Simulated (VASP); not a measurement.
# AgCl in VASP: single point with PBE

Aim: the single point of AgCl with PBE.

Everything below comes from runs of VASP 6.6.1. Logs are shortened: lines on timing, memory, paths and dates and some standing lists are left out, and cuts for length are marked.

### 1 The cell of the first run

The typed cell holds 4 atoms: a = 3.967 Å, b = 3.967 Å, c = 5.610 Å, α = 90.00°, β = 90.00°, γ = 90.00°.

### 2 Single point, PBE

Contents of INCAR:

```
PREC = Accurate
ENCUT = 520
EDIFF = 1E-7
ISMEAR = 0
SIGMA = 0.01
LREAL = False
LASPH = True
NELM = 60
ALGO = Normal
ISIF = 2
LWAVE = False
LCHARG = True
GGA = PE
LELF = True
LVHAR = True
NBANDS = 26
```

Contents of KPOINTS:

```
regular mesh
0
Gamma
  6 6 4
```

Contents of POSCAR:

```
AgCl
1.0
    3.9670000000      0.0000000000      0.0000000000
    0.0000000000      3.9670000000      0.0000000000
    0.0000000000      0.0000000000      5.6098703586
Cl Ag
2 2
Direct
    0.0000000000      0.0000000000      0.0000000000
    0.5000000000      0.5000000000      0.5000000000
    0.5000000000      0.5000000000      0.0000000000
    0.0000000000      0.0000000000      0.5000000000
```

Potentials or basis: VASP PAW PBE potentials, release 64 (Cl, Ag).

Run with:

```
> cat potpaw_PBE.64/Cl/POTCAR potpaw_PBE.64/Ag/POTCAR > POTCAR
> mpirun -np 1 vasp_std > vasp.out
```

OUTCAR:

```text
PREC = Accurate
   ENCUT = 520
   EDIFF = 1E-7
   ISMEAR = 0
   LREAL = False
   LASPH = True
   NELM = 60
   ISIF = 2
   GGA = PE

 ion  position               nearest neighbor table
   1  0.000  0.000  0.000-   4 2.80   4 2.80   3 2.81   3 2.81   3 2.81   3 2.81
   2  0.500  0.500  0.500-   3 2.80   3 2.80   4 2.81   4 2.81   4 2.81   4 2.81
   3  0.500  0.500  0.000-   2 2.80   2 2.80   1 2.81   1 2.81   1 2.81   1 2.81
   4  0.000  0.000  0.500-   1 2.80   1 2.80   2 2.81   2 2.81   2 2.81   2 2.81

  LATTYP: Found a simple tetragonal cell.
 ALAT       =     3.9670000000
 C/A-ratio  =     1.4141341968

  Lattice vectors:

 A1 = (   3.9670000000,   0.0000000000,   0.0000000000)
 A2 = (   0.0000000000,   3.9670000000,   0.0000000000)
 A3 = (   0.0000000000,   0.0000000000,   5.6098703586)

Analysis of symmetry for initial positions (statically):
=====================================================================
 Subroutine PRICEL returns following result:

  LATTYP: Found a body centered tetragonal cell.
 ALAT       =     3.9670000000
 C/A-ratio  =     1.4141341968

  Lattice vectors:

 A1 = (  -1.9835000000,  -1.9835000000,  -2.8049351793)
 A2 = (   1.9835000000,   1.9835000000,  -2.8049351793)
 A3 = (   1.9835000000,  -1.9835000000,   2.8049351793)

   2 primitive cells build up your supercell.

 Routine SETGRP: Setting up the symmetry group for a
 simple tetragonal supercell.

 Subroutine GETGRP returns: Found 16 space group operations
 (whereof 16 operations were pure point group operations)
 out of a pool of 16 trial point group operations.

The static configuration has the point symmetry D_4h.

Analysis of symmetry for dynamics (positions and initial velocities):
=====================================================================
 Subroutine PRICEL returns following result:

  LATTYP: Found a body centered tetragonal cell.
 ALAT       =     3.9670000000
 C/A-ratio  =     1.4141341968

  Lattice vectors:

 A1 = (  -1.9835000000,  -1.9835000000,  -2.8049351793)
 A2 = (   1.9835000000,   1.9835000000,  -2.8049351793)
 A3 = (   1.9835000000,  -1.9835000000,   2.8049351793)

   2 primitive cells build up your supercell.

 Routine SETGRP: Setting up the symmetry group for a
 simple tetragonal supercell.

 Subroutine GETGRP returns: Found 16 space group operations
 (whereof 16 operations were pure point group operations)
 out of a pool of 16 trial point group operations.

The dynamic configuration has the point symmetry D_4h.

 Subroutine INISYM returns: Found 16 space group operations
 (whereof 16 operations are pure point group operations),
 and found     2 'primitive' translations

----------------------------------------------------------------------------------------

                                     Primitive cell

  volume of cell :      44.1415

  direct lattice vectors                    reciprocal lattice vectors
    -1.983500000 -1.983500000 -2.804935179    -0.000000000 -0.252079657 -0.178257239
     1.983500000  1.983500000 -2.804935179     0.252079657  0.000000000 -0.178257239
     1.983500000 -1.983500000  2.804935179     0.252079657 -0.252079657  0.000000000

  length of vectors
     3.966888688  3.966888688  3.966888688     0.308739043  0.308739043  0.356494470

  position of ions in fractional coordinates (direct lattice)
     0.000000000  0.000000000  0.000000000
     0.500000000  0.500000000  0.000000000

  ion indices of the primitive-cell ions
   primitive index   ion index
                 1           1
                 2           4

----------------------------------------------------------------------------------------

 KPOINTS: regular mesh

Automatic generation of k-mesh.
 Grid dimensions read from file:
 generate k-points for:    6    6    4

 Generating k-lattice:

  Cartesian coordinates                     Fractional coordinates (reciprocal lattice)
     0.042013276  0.000000000  0.000000000     0.166666667  0.000000000  0.000000000
     0.000000000  0.042013276  0.000000000     0.000000000  0.166666667  0.000000000
     0.000000000  0.000000000  0.044564310     0.000000000  0.000000000  0.250000000

  Length of vectors
     0.042013276  0.042013276  0.044564310

  Shift w.r.t. Gamma in fractional coordinates (k-lattice)
     0.000000000  0.000000000  0.000000000

 Subroutine IBZKPT returns following result:
 ===========================================

 Found     30 irreducible k-points:

 Following reciprocal coordinates:
            Coordinates               Weight
  0.000000  0.000000  0.000000      1.000000
  0.166667  0.000000  0.000000      4.000000
  0.333333  0.000000  0.000000      4.000000
  0.500000  0.000000  0.000000      2.000000
  0.166667  0.166667  0.000000      4.000000
  0.333333  0.166667  0.000000      8.000000
[... 16 lines left out ...]
  0.333333  0.000000  0.500000      4.000000
  0.500000  0.000000  0.500000      2.000000
 [... further k-points ...]
   k-points           NKPTS =     30   k-points in BZ     NKDIM =     30   number of bands    NBANDS=     26
   number of dos      NEDOS =    301   number of ions     NIONS =      4
   total plane-waves  NPLWV =  37800
   dimension x,y,z NGX =    30 NGY =   30 NGZ =   42
   dimension x,y,z NGXF=    60 NGYF=   60 NGZF=   84
   ions per type =               2   2
   NGX,Y,Z   is equivalent  to a cutoff of  12.57, 12.57, 12.45 a.u.
   NGXF,Y,Z  is equivalent  to a cutoff of  25.14, 25.14, 24.89 a.u.
 SYSTEM =  unknown system
   PREC   = accura    normal or accurate (medium, high low for compatibility)
   ISTART =      0    job   : 0-new  1-cont  2-samecut
   ICHARG =      2    charge: 1-file 2-atom 10-const
   ISPIN  =      1    spin polarized calculation?
   LNONCOLLINEAR =      F non collinear calculations
   LSORBIT =      F    spin-orbit coupling
   LASPH  =      T    aspherical Exc in radial PAW
   ENCUT  =  520.0 eV  38.22 Ry    6.18 a.u.   7.38  7.38 10.43*2*pi/ulx,y,z
   NELM   =     60;   NELMIN=  2; NELMDL= -5     # of ELM steps
   EDIFF  = 0.1E-06   stopping-criterion for ELM
   LREAL  =      F    real-space projection
   EDIFFG = 0.1E-05   stopping-criterion for IOM
   NSW    =      0    number of steps for IOM
   IBRION =     -1    ionic relax: 0-MD 1-quasi-New 2-CG
   NFREE  =      0    steps in history (QN), initial steepest desc. (CG)
   ISIF   =      2    stress and relaxation
   ISYM   =      2    0-nonsym 1-usesym 2-fastsym
   POTIM  = 0.5000    time-step for ionic-motion
   TEBEG  =    0.0;   TEEND  =   0.0 temperature during run
   PSTRESS=    0.0 pullay stress
   NELECT =      36.0000    total number of electrons
   NUPDOWN=      -1.0000    fix difference up-down
   EMIN   =  10.00;   EMAX   =-10.00  energy-range for DOS
   EFERMI =   0.00;   METHOD = LEGACY
   ISMEAR =     0;   SIGMA  =   0.01  broadening in eV -4-tet -1-fermi 0-gaus
   EFERMI_NEDOS =   21; number of points for ismear=-14 and -15
   IALGO  =     38    algorithm
   IMIX   =      4    mixing-type and parameters
     AMIX     =   0.40;   BMIX     =  1.00
     AMIX_MAG =   1.60;   BMIX_MAG =  1.00
  volume/ion in A,a.u.               =      22.07       148.94
  Fermi-wavevector in a.u.,A,eV,Ry     =   1.213994  2.294116 20.052018  1.473782
  Thomas-Fermi vector in A             =   2.349428
   LORBIT       =      0    0 simple, 1 ext, 2 COOP (PROOUT), +10 PAW based schemes
   GGA     = PE    functional components
   LHFCALC =     F    Hartree Fock is set to
   AEXX    =    0.0000 exact exchange contribution
   IVDW    =     0    specifies the selected vdW correction
   LEPSILON=     F    determine dielectric tensor
   LRPA    =     F    only Hartree local field effects (RPA)
 non-spin polarized calculation
 Gauss-broadening in eV      SIGMA  =   0.01
  energy-cutoff  :      520.00
  volume of cell :       88.28
 maximum number of plane-waves:      2405
 NGX is ok and might be reduce to    30
   NGX = 15   NGY = 15   NGZ = 21

 number of electron      35.9999989 magnetization

 Free energy of the ion-electron system (eV)
  ---------------------------------------------------
  ext. energy  EPLUGINS =         0.00000000
  ---------------------------------------------------
  free energy    TOTEN  =       -10.80233346 eV

  energy without entropy =      -10.80233346  energy(sigma->0) =      -10.80233346

 E-fermi :   3.4517     XC(G=0):  -9.7861

 val. band max:        3.3900878348   @ k =   0.5000   0.0000   0.5000
 cond. band min:       4.3099951844   @ k =   0.0000   0.0000   0.0000
 fundamental gap:      0.9199073496
 Fermi energy:         3.4516839563

 k-point     1 :       0.0000    0.0000    0.0000
  band No.  band energies     occupation
      1     -11.5326      2.00000
      2     -11.1165      2.00000
      3      -0.6820      2.00000
      4       0.5145      2.00000
      5       0.5145      2.00000
      6       0.7875      2.00000
[... 18 lines left out ...]
     25      14.2590      0.00000
     26      14.7282      0.00000

 k-point     2 :       0.1667    0.0000    0.0000
  band No.  band energies     occupation
      1     -11.4688      2.00000
      2     -11.1036      2.00000
      3      -0.6194      2.00000
      4      -0.1732      2.00000
      5       0.0607      2.00000
      6       0.2330      2.00000
[... 18 lines left out ...]
     25      13.8509      0.00000
     26      14.2846      0.00000

 k-point     3 :       0.3333    0.0000    0.0000
  band No.  band energies     occupation
      1     -11.3157      2.00000
      2     -11.0990      2.00000
      3      -0.9146      2.00000
      4      -0.7013      2.00000
      5      -0.4334      2.00000
      6      -0.3656      2.00000
[... 18 lines left out ...]
     25      12.4928      0.00000
     26      12.5059      0.00000

 k-point     4 :       0.5000    0.0000    0.0000
  band No.  band energies     occupation
      1     -11.1668      2.00000
      2     -11.1668      2.00000
      3      -1.1357      2.00000
      4      -1.1357      2.00000
      5      -0.4762      2.00000
      6      -0.4762      2.00000
[... 18 lines left out ...]
     25      11.8576      0.00000
     26      11.8576      0.00000
[... 496 lines left out ...]
      1     -11.2627      2.00000
      2     -11.2627      2.00000
      3      -0.9220      2.00000
      4      -0.9220      2.00000
      5      -0.0469      2.00000
      6      -0.0469      2.00000
[... 18 lines left out ...]
     25      12.8783      0.00000
     26      12.8783      0.00000

 k-point    23 :       0.3333    0.0000    0.5000
  band No.  band energies     occupation
      1     -11.1785      2.00000
      2     -11.1785      2.00000
      3      -1.3122      2.00000
      4      -1.3122      2.00000
      5      -0.4748      2.00000
      6      -0.4748      2.00000
[... 18 lines left out ...]
     25      11.6837      0.00000
     26      11.6837      0.00000

 k-point    24 :       0.5000    0.0000    0.5000
  band No.  band energies     occupation
      1     -11.1351      2.00000
      2     -11.1351      2.00000
      3      -1.5677      2.00000
      4      -1.5677      2.00000
      5      -0.5444      2.00000
      6      -0.5444      2.00000
[... 18 lines left out ...]
     25      11.1243      0.00000
     26      11.1243      0.00000

 [... further k-points ...]
[... 5 lines left out ...]
  --------------------------------------------------------------------------------------
  -------------------------------------------------------------------------------------
  Total       -0.0504540     -0.0504540     -0.0532525      0.0000000      0.0000000      0.0000000
  in kB       -0.9156484     -0.9156484     -0.9664373      0.0000000      0.0000000      0.0000000
  external PRESSURE =      -0.9325781 kB  Pullay stress =       0.0000000 kB

 VOLUME and BASIS-vectors are now :
 -----------------------------------------------------------------------------
  energy-cutoff  :      520.00
  volume of cell :       88.28
      direct lattice vectors                 reciprocal lattice vectors
     3.967000000  0.000000000  0.000000000     0.252079657  0.000000000  0.000000000
     0.000000000  3.967000000  0.000000000     0.000000000  0.252079657  0.000000000
     0.000000000  0.000000000  5.609870359     0.000000000  0.000000000  0.178257239

 POSITION                                       TOTAL-FORCE (eV/Angst)
 -----------------------------------------------------------------------------------
      0.00000      0.00000      0.00000        -0.000000     -0.000000      0.000000
      1.98350      1.98350      2.80494        -0.000000     -0.000000      0.000000
      1.98350      1.98350      0.00000         0.000000      0.000000      0.000000
      0.00000      0.00000      2.80494        -0.000000     -0.000000      0.000000
 -----------------------------------------------------------------------------------
    total drift:                                0.000000      0.000000      0.000000

  FREE ENERGIE OF THE ION-ELECTRON SYSTEM (eV)
  ---------------------------------------------------
  free  energy   TOTEN  =       -10.8023334623 eV

  energy  without entropy=      -10.8023334623  energy(sigma->0) =      -10.80233346
```

Run time: 38 s. Hardware: 1 thread of Intel Xeon 6975P-C (Granite Rapids), shared host; peak memory 0.21 GiB.

What came out:

* Free energy: -10.8023 eV
* Pressure: -0.1 GPa
* Band gap on the k mesh: 0.92 eV

A k mesh can miss the band edges.
